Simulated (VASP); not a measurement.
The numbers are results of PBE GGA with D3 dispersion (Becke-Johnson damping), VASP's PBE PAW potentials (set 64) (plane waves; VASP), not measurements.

Input for VASP

File POSCAR:
```
C on Ru
1.0
  7.3799990000   0.0000000000   0.0000000000
 -3.6900000000   6.3912670000   0.0000000000
  0.0000000000   0.0000000000  24.3200000000
Ru C
28 18
Cart
  1.5972200816   0.3310433240   7.8959232672
  1.5865755411   0.2939630201  11.9755333934
  0.5342719756   1.5281027365   9.9143678980
  0.5485942074   1.5156946407  13.9709860689
  1.0311602567   3.0468500202   7.8772817197
  1.0678688094   3.0466750413  11.9879939910
 -0.0000040233   4.2608467971   9.8980623132
 -0.0000040233   4.2608467971  14.0440252524
  0.5357694426   5.7608532273   7.8772817197
  0.5175666999   5.7927312578  11.9879939910
  3.1824691187   0.6216623827   9.9198791140
  3.1829722512   0.6081513312  14.0208785878
  3.6900030233   2.1304202029   7.9009529277
  3.6900030233   2.1304202029  12.0254686377
  2.6371400390   3.3243364965   9.9198791140
  2.6251875596   3.3306562976  14.0208785878
  3.1780809791   4.8425120659   7.8959232672
  3.1512907647   4.8702706634  11.9755333934
  2.0994872665   6.0899088666   9.9143678980
  2.1030718752   6.1085163311  13.9709860689
  6.2946969404   1.2177116095   7.8959232672
  6.3321316941   1.2270333165  11.9755333934
  5.2503888412   2.4452681215   9.9198791140
  5.2618381880   2.4524593719  14.0208785878
 -1.5669306982   3.9748307519   7.8772817197
 -1.5854365081   3.9431277002  11.9879939910
 -2.6337602421   5.1645223968   9.9143678980
 -2.6516670827   5.1583230283  13.9709860689
  1.2115858585   2.1475662997  16.4455466234
 -0.0229954094   2.8357599484  16.4385835690
 -0.0000040233   4.2608467971  16.3880751169
 -1.2226622908   4.9933014436  16.4385835690
  2.4651060055   0.0228645135  16.4509281676
  1.2200424033   0.7294517072  16.4782603139
  3.6900030233   2.1304202029  16.4710564015
  2.4595562132   2.8418160765  16.4296977268
  2.4772474126   4.2449901889  16.4509281676
  1.2456567003   4.9534726080  16.4385835690
  1.2243591292   6.3667481914  16.4455466234
  3.6891396503   0.7091240543  16.4296977268
  6.1276445819   2.1234122975  16.4509281676
  4.9213132065   2.8403204779  16.4296977268
 -2.4359459877   4.2682195090  16.4455466234
  3.7117015514   4.9699533182  16.4782603139
  0.0000000000   0.0000000000  16.4948202688
  6.1382540443   0.6918619752  16.4782603139
```

File KPOINTS:
```
Automatic mesh
0
Gamma
4 4 1
0 0 0
```

### INCAR
```
ENCUT = 450   # plane-wave cut-off (eV)
NELM = 100
LVHAR = .True.
GGA = PE   # PBE
NELMIN = 4
LREAL = Auto
LMAXMIX = 4
LCHARG = .False.
IDIPOL = 3
ALGO = Normal
SYSTEM = C on Ru
ISMEAR = 1
LDIPOL = .True.
LORBIT = 11
LASPH = .True.   # aspherical one-centre terms
SYMPREC = 1E-4
EDIFF = 1E-6   # SCF stop (eV)
PREC = Normal
LWAVE = .False.
SIGMA = 0.1
DIPOL = 0.5 0.5 0.5
IVDW = 12   # D3, Becke-Johnson
```

POTCAR, in this order: Ru C (PBE.64 set). Program: vasp_std. Read from the step before: WAVECAR.

Output

**OSZICAR**
```
       N       E                     dE             d eps       ncg     rms          rms(c)
DAV:   1    -0.408148531561E+03   -0.40815E+03   -0.31905E-03  2368   0.166E-01    0.263E-01
DAV:   2    -0.408432022529E+03   -0.28349E+00   -0.77219E-01  2440   0.259E+00    0.408E+00
DAV:   3    -0.408145350482E+03    0.28667E+00   -0.60508E-01  2543   0.238E+00    0.105E-01
DAV:   4    -0.408147543758E+03   -0.21933E-02   -0.21743E-02  1920   0.223E-01    0.151E-01
DAV:   5    -0.408147257055E+03    0.28670E-03   -0.16919E-03  1856   0.114E-01    0.389E-02
DAV:   6    -0.408147221323E+03    0.35732E-04   -0.16502E-04  2040   0.370E-02    0.214E-02
DAV:   7    -0.408147216771E+03    0.45515E-05   -0.42009E-05  1896   0.159E-02    0.155E-02
DAV:   8    -0.408147216156E+03    0.61523E-06   -0.80102E-06  1696   0.793E-03
   1 F= -.42420368E+03 E0= -.42420998E+03  d E =0.189067E-01
```

### OUTCAR
```
------------------------ aborting loop because EDIFF is reached ----------------------------------------
 Edisp (eV)  -16.05646
  FORCE on cell =-STRESS in cart. coord.  units (eV):
  Direction    XX          YY          ZZ          XY          YZ          ZX
  --------------------------------------------------------------------------------------
  Total     -39.39428   -39.39428    -2.73169     0.00000    -0.00000     0.00000
  in kB     -55.02206   -55.02207    -3.81536     0.00000    -0.00000     0.00000
  external pressure =      -37.95 kB  Pullay stress =        0.00 kB
  volume of cell :     1147.11
      direct lattice vectors                 reciprocal lattice vectors
     7.379999000  0.000000000  0.000000000     0.135501373  0.078231760  0.000000000
    -3.690000000  6.391267000  0.000000000     0.000000000  0.156463499  0.000000000
     0.000000000  0.000000000 24.320000000     0.000000000  0.000000000  0.041118421
 POSITION                                       TOTAL-FORCE (eV/Angst)
 -----------------------------------------------------------------------------------
      1.59722      0.33104      7.89592        -0.038528     -0.217458      0.173514
      1.58658      0.29396     11.97553         0.076353      0.049302      0.267501
      0.53427      1.52810      9.91437        -0.125668      0.040340     -0.462365
      0.54859      1.51569     13.97099         0.285864     -0.059738      0.173775
      1.03116      3.04685      7.87728         0.175162     -0.036961      0.290420
      1.06787      3.04668     11.98799        -0.241634      0.156350      0.252602
     -0.00000      4.26085      9.89806         0.000000     -0.000000     -0.001015
     -0.00000      4.26085     14.04403         0.000000     -0.000000     -0.443920
      0.53577      5.76085      7.87728        -0.055572      0.170175      0.290420
      0.51757      5.79273     11.98799        -0.014586     -0.287436      0.252602
      3.18247      0.62166      9.91988        -0.104584     -0.130812     -0.366675
      3.18297      0.60815     14.02088        -0.141071     -0.257857      0.233109
      3.69000      2.13042      7.90095         0.000000     -0.000000     -0.173734
      3.69000      2.13042     12.02547         0.000000     -0.000000     -0.242782
      2.63714      3.32434      9.91988        -0.060994      0.155978     -0.366675
      2.62519      3.33066     14.02088        -0.152775      0.251100      0.233109
      3.17808      4.84251      7.89592        -0.169061      0.142095      0.173514
      3.15129      4.87027     11.97553         0.004520     -0.090774      0.267501
      2.09949      6.08991      9.91437         0.027898     -0.129001     -0.462365
      2.10307      6.10852     13.97099        -0.091197      0.277434      0.173775
      6.29470      1.21771      7.89592         0.207588      0.075363      0.173514
      6.33213      1.22703     11.97553        -0.080873      0.041472      0.267501
      5.25039      2.44527      9.91988         0.165578     -0.025167     -0.366675
      5.26184      2.45246     14.02088         0.293846      0.006757      0.233109
     -1.56693      3.97483      7.87728        -0.119590     -0.133214      0.290420
     -1.58544      3.94313     11.98799         0.256220      0.131086      0.252602
     -2.63376      5.16452      9.91437         0.097769      0.088661     -0.462365
     -2.65167      5.15832     13.97099        -0.194666     -0.217696      0.173775
      1.21159      2.14757     16.44555        -0.133806     -0.719888      0.009633
     -0.02300      2.83576     16.43858         0.188099      0.150093     -0.062736
     -0.00000      4.26085     16.38808         0.000000     -0.000000     -0.084144
     -1.22266      4.99330     16.43858         0.035935     -0.237945     -0.062736
      2.46511      0.02286     16.45093        -0.758293     -0.325638     -0.102581
      1.22004      0.72945     16.47826        -0.010793     -0.105969      0.068960
      3.69000      2.13042     16.47106         0.000000     -0.000000     -0.320889
      2.45956      2.84182     16.42970         0.176619     -0.312908     -0.166991
      2.47725      4.24499     16.45093         0.097136      0.819520     -0.102581
      1.24566      4.95347     16.43858        -0.224034      0.087852     -0.062736
      1.22436      6.36675     16.44555         0.690344      0.244065      0.009633
      3.68914      0.70912     16.42970         0.182677      0.309410     -0.166991
      6.12764      2.12341     16.45093         0.661158     -0.493882     -0.102581
      4.92131      2.84032     16.42970        -0.359295      0.003498     -0.166991
     -2.43595      4.26822     16.44555        -0.556539      0.475823      0.009633
      3.71170      4.96995     16.47826        -0.086375      0.062332      0.068960
      0.00000      0.00000     16.49482         0.000000     -0.000000      0.341987
      6.13825      0.69186     16.47826         0.097168      0.043637      0.068960
 -----------------------------------------------------------------------------------
    total drift:                               -0.002082      0.001259      0.103341
  FREE ENERGIE OF THE ION-ELECTRON SYSTEM (eV)
  ---------------------------------------------------
  free  energy   TOTEN  =      -424.2036796286 eV

  energy  without entropy=     -424.2225862907  energy(sigma->0) =     -424.20998185

 total charge

# of ion       s       p       d       tot
------------------------------------------
    1        0.580   0.535   6.522   7.636
    2        0.626   0.811   6.560   7.998
    3        0.621   0.794   6.554   7.969
    4        0.569   0.575   6.634   7.778
    5        0.584   0.541   6.528   7.653
    6        0.624   0.806   6.555   7.986
    7        0.621   0.795   6.557   7.972
    8        0.553   0.603   6.639   7.795
    9        0.584   0.541   6.528   7.653
   10        0.624   0.806   6.555   7.986
   11        0.624   0.801   6.560   7.984
   12        0.565   0.603   6.637   7.805
   13        0.590   0.547   6.540   7.677
   14        0.627   0.813   6.572   8.013
   15        0.624   0.801   6.560   7.984
   16        0.565   0.603   6.637   7.805
   17        0.580   0.535   6.522   7.636
   18        0.626   0.811   6.560   7.998
   19        0.621   0.794   6.554   7.969
   20        0.569   0.575   6.634   7.778
   21        0.580   0.535   6.522   7.636
   22        0.626   0.811   6.560   7.998
   23        0.624   0.801   6.560   7.984
   24        0.565   0.603   6.637   7.805
   25        0.584   0.541   6.528   7.653
   26        0.624   0.806   6.555   7.986
   27        0.621   0.794   6.554   7.969
   28        0.569   0.575   6.634   7.778
   29        0.865   1.800   0.000   2.665
   30        0.867   1.792   0.000   2.659
   31        0.859   1.812   0.000   2.671
   32        0.867   1.792   0.000   2.659
   33        0.865   1.804   0.000   2.669
   34        0.863   1.791   0.000   2.655
   35        0.868   1.782   0.000   2.650
   36        0.864   1.816   0.000   2.680
   37        0.865   1.804   0.000   2.669
...
```
(Selected blocks of OUTCAR.)

This is a single-point run on an unrelaxed geometry, with forces of up to 0.83 eV/Å.  At this cut-off the stress carries a Pulay error, which pulls relaxed volumes low.

The cell is a graphene sheet on a four-layer ruthenium slab. The slab is stretched in the plane to fit the graphene, which accounts for most of the large in-plane stress.
